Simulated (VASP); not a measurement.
# FeN2 (Fm-3m) in VASP: single point with PBE+U

Aim: the single point of FeN2 with PBE+U.

Everything below comes from runs of VASP 6.6.1. Logs are shortened: lines on timing, memory, paths and dates and some standing lists are left out, and cuts for length are marked.

## (1) The cell of the first run

It takes space group Fm-3m (No. 225, cubic). The conventional cell has a = 4.700 Å, b = 4.700 Å, c = 4.700 Å, α = 90.00°, β = 90.00°, γ = 90.00°. Fe (site symmetry m-3m) has 8 N at 2.04 Å within 2.7 Å. Within 2.7 Å of N (site symmetry -43m) lie 4 Fe at 2.04 Å and 6 N at 2.35 Å.

## (2) Single point, PBE+U, collinear spin, ferromagnetic start

File INCAR:

```
SYSTEM = FeN2
PREC = Accurate
ENCUT = 600
EDIFF = 1E-6
ISMEAR = -1
SIGMA = 0.15
LREAL = .FALSE.
LASPH = .TRUE.
NELM = 200
ALGO = Normal
ISIF = 2
LWAVE = .FALSE.
LCHARG = .FALSE.
ISPIN = 2
MAGMOM = 4 0 0
LORBIT = 11
LMAXMIX = 4
LDAU = .TRUE.
LDAUTYPE = 2
LDAUL = 2 -1
LDAUU = 4 0
LDAUJ = 0 0
LDAUPRINT = 1
GGA = PE
NBANDS = 20
GGA_COMPAT = .FALSE.
```

File KPOINTS:

```
Automatic mesh
0
G
  2 2 2
  0 0 0
```

File POSCAR:

```
FeN2
1.0
    0.0000000000      2.3500000000      2.3500000000
    2.3500000000      0.0000000000      2.3500000000
    2.3500000000      2.3500000000      0.0000000000
Fe N
1 2
Direct
    0.0000000000      0.0000000000      0.0000000000
    0.2500000000      0.2500000000      0.2500000000
    0.7500000000      0.7500000000      0.7500000000
```

Potentials or basis: VASP PAW PBE potentials, release 64 (Fe, N).

On the command line:

```sh
> cat potpaw_PBE.64/Fe/POTCAR potpaw_PBE.64/N/POTCAR > POTCAR
> mpirun -np 1 vasp_std > vasp.out
```

OUTCAR:

```text
SYSTEM = FeN2
   PREC = Accurate
   ENCUT = 600
   EDIFF = 1E-6
   ISMEAR = -1
   LREAL = .FALSE.
   LASPH = .TRUE.
   NELM = 200
   ISIF = 2
   ISPIN = 2
   LORBIT = 11
   GGA = PE

 ion  position               nearest neighbor table
   1  0.000  0.000  0.000-   2 2.04   3 2.04   3 2.04   3 2.04   3 2.04   2 2.04   2 2.04   2 2.04

   2  0.250  0.250  0.250-   1 2.04   1 2.04   1 2.04   1 2.04
   3  0.750  0.750  0.750-   1 2.04   1 2.04   1 2.04   1 2.04

  LATTYP: Found a face centered cubic cell.
 ALAT       =     4.7000000000

  Lattice vectors:

 A1 = (   0.0000000000,   2.3500000000,   2.3500000000)
 A2 = (   2.3500000000,   0.0000000000,   2.3500000000)
 A3 = (   2.3500000000,   2.3500000000,   0.0000000000)

Analysis of symmetry for initial positions (statically):
=====================================================================
 Subroutine PRICEL returns:
 Original cell was already a primitive cell.

 Routine SETGRP: Setting up the symmetry group for a
 face centered cubic supercell.

 Subroutine GETGRP returns: Found 48 space group operations
 (whereof 48 operations were pure point group operations)
 out of a pool of 48 trial point group operations.

The static configuration has the point symmetry O_h .

Analysis of symmetry for dynamics (positions and initial velocities):
=====================================================================
 Subroutine PRICEL returns:
 Original cell was already a primitive cell.

 Routine SETGRP: Setting up the symmetry group for a
 face centered cubic supercell.

 Subroutine GETGRP returns: Found 48 space group operations
 (whereof 48 operations were pure point group operations)
 out of a pool of 48 trial point group operations.

The dynamic configuration has the point symmetry O_h .

Analysis of structural, dynamic, and magnetic symmetry:
=====================================================================
 Subroutine PRICEL returns:
 Original cell was already a primitive cell.

 Routine SETGRP: Setting up the symmetry group for a
 face centered cubic supercell.

 Subroutine GETGRP returns: Found 48 space group operations
 (whereof 48 operations were pure point group operations)
 out of a pool of 48 trial point group operations.

The overall configuration has the point symmetry O_h .

 Subroutine INISYM returns: Found 48 space group operations
[... 147 lines left out ...]
  o =  0.8741  v =  0.0397 -0.1431 -0.0000  0.9889 -0.0000  0.0000  0.0000  0.0000  0.0000  0.0000      0.0000  0.0000  0.0000  0.0000  0.0000  0.0000  0.0000  0.0000  0.0000  0.0000
  o =  0.8741  v =  0.9992  0.0045  0.0000 -0.0394  0.0000  0.0000  0.0000  0.0000  0.0000  0.0000      0.0000  0.0000  0.0000  0.0000  0.0000  0.0000  0.0000  0.0000  0.0000  0.0000
  o =  0.9411  v =  0.0000  0.0000 -0.0782 -0.0000 -0.9969  0.0000  0.0000  0.0000  0.0000  0.0000      0.0000  0.0000  0.0000  0.0000  0.0000  0.0000  0.0000  0.0000  0.0000  0.0000
  o =  0.9411  v = -0.0000 -0.0000  0.9969  0.0000 -0.0782  0.0000  0.0000  0.0000  0.0000  0.0000      0.0000  0.0000  0.0000  0.0000  0.0000  0.0000  0.0000  0.0000  0.0000  0.0000

 number of electron      17.9999996 magnetization       2.4297837

 Free energy of the ion-electron system (eV)
  ---------------------------------------------------
  ext. energy  EPLUGINS =         0.00000000
  ---------------------------------------------------
  free energy    TOTEN  =       -18.35485159 eV

  energy without entropy =      -18.15577113  energy(sigma->0) =      -18.25531136

 E-fermi :   6.2592     XC(G=0): -12.5187

 val. band max:        6.2159410159   @ k =   0.0000   0.0000   0.0000
 cond. band min:       6.4031195412   @ k =   0.5000   0.0000   0.0000
 fundamental gap:      0.1871785254
 Fermi energy:         6.2592048204

 spin component 1

 k-point     1 :       0.0000    0.0000    0.0000
  band No.  band energies     occupation
      1     -11.7540      1.00000
      2      -4.2729      1.00000
      3      -1.9004      1.00000
      4      -1.9004      1.00000
      5      -1.9004      1.00000
      6       0.1468      1.00000
[... 45 lines left out ...]
      6       0.4199      1.00000
[... 12 lines left out ...]
     19      26.1100      0.00000
     20      28.7379      0.00000
 Fermi energy:         6.2592048204

 spin component 2

 k-point     1 :       0.0000    0.0000    0.0000
  band No.  band energies     occupation
      1     -11.9995      1.00000
      2      -4.7919      1.00000
      3      -0.0588      1.00000
      4      -0.0587      1.00000
      5      -0.0587      1.00000
      6       6.2159      0.57161
[... 58 lines left out ...]
     19      26.3640      0.00000
     20      29.4223      0.00000

------------------------ aborting loop because EDIFF is reached ----------------------------------------

  FORCE on cell =-STRESS in cart. coord.  units (eV):
  Direction    XX          YY          ZZ          XY          YZ          ZX
  --------------------------------------------------------------------------------------
  -------------------------------------------------------------------------------------
  Total        1.4241023      1.4241023      1.4241023      0.0000000     -0.0000000      0.0000000
  in kB       87.9059308     87.9059308     87.9059308      0.0000000     -0.0000000      0.0000000
  external PRESSURE =      87.9059308 kB  Pullay stress =       0.0000000 kB

 VOLUME and BASIS-vectors are now :
 -----------------------------------------------------------------------------
  energy-cutoff  :      600.00
  volume of cell :       25.96
      direct lattice vectors                 reciprocal lattice vectors
     0.000000000  2.350000000  2.350000000    -0.212765957  0.212765957  0.212765957
     2.350000000  0.000000000  2.350000000     0.212765957 -0.212765957  0.212765957
     2.350000000  2.350000000  0.000000000     0.212765957  0.212765957 -0.212765957

 POSITION                                       TOTAL-FORCE (eV/Angst)
 -----------------------------------------------------------------------------------
      0.00000      0.00000      0.00000        -0.000000     -0.000000      0.000000
      1.17500      1.17500      1.17500         0.000000      0.000000      0.000000
      3.52500      3.52500      3.52500        -0.000000     -0.000000     -0.000000
 -----------------------------------------------------------------------------------
    total drift:                               -0.000000     -0.000000      0.000000

  FREE ENERGIE OF THE ION-ELECTRON SYSTEM (eV)
  ---------------------------------------------------
  free  energy   TOTEN  =       -18.3548515874 eV

  energy  without entropy=      -18.1557711279  energy(sigma->0) =      -18.25531136

 total charge

# of ion       s       p       d       tot
------------------------------------------
    1        0.445   0.742   6.042   7.230
    2        1.351   2.209   0.000   3.560
    3        1.351   2.209   0.000   3.560
--------------------------------------------------
tot          3.148   5.160   6.042  14.350

 magnetization (x)

# of ion       s       p       d       tot
------------------------------------------
    1        0.041   0.022   2.937   3.000
    2        0.033  -0.258   0.000  -0.226
    3        0.033  -0.258   0.000  -0.226
--------------------------------------------------
tot          0.107  -0.495   2.937   2.549
```

OSZICAR:

```text
N       E                     dE             d eps       ncg     rms          rms(c)
DAV:   1     0.101505305368E+03    0.10151E+03   -0.10325E+04   256   0.116E+03
DAV:   2    -0.174795969554E+02   -0.11898E+03   -0.10358E+03   240   0.262E+02
[... 16 lines left out ...]
DAV:  19    -0.183547360253E+02   -0.16257E-03   -0.39173E-04   288   0.227E-01    0.945E-02
DAV:  20    -0.183548320132E+02   -0.95988E-04   -0.33832E-04   280   0.191E-01    0.550E-02
DAV:  21    -0.183548417111E+02   -0.96980E-05   -0.45918E-05   272   0.489E-02    0.389E-02
DAV:  22    -0.183548500652E+02   -0.83540E-05   -0.32147E-05   248   0.684E-02    0.414E-02
DAV:  23    -0.183548512450E+02   -0.11799E-05   -0.59522E-06   280   0.231E-02    0.133E-02
DAV:  24    -0.183548515874E+02   -0.34238E-06   -0.82871E-07   128   0.692E-03
   1 F= -.18354852E+02 E0= -.18255311E+02  d E =-.199080E+00  mag=     2.4304
```

Wall time 12 s (1 thread of Intel Xeon Platinum 8559C (Emerald Rapids), shared host); peak memory 0.16 GiB.

Results:

```yaml
Free_energy: -18.3549 eV
Pressure: 8.8 GPa
Net_moment: 2.43 μB per cell
Site_moments: Fe +3.00; N -0.23 μB
Valence_electrons_inside_the_program's_atomic_spheres: Fe 7.23; N 3.56
```

Eigenvalues of the final occupation matrices:
```
    site  spin  trace               eigenvalues
site 1 d     1   4.50  0.87 0.87 0.87 0.94 0.94
site 1 d     2   1.57  0.15 0.15 0.42 0.42 0.42
```

Caveat: the k points lie up to 1.16 Å⁻¹ apart; a cell with one magnetic atom can't hold antiferromagnetic order, which such compounds often take. The state reached can hang on the start; a lower one may exist.
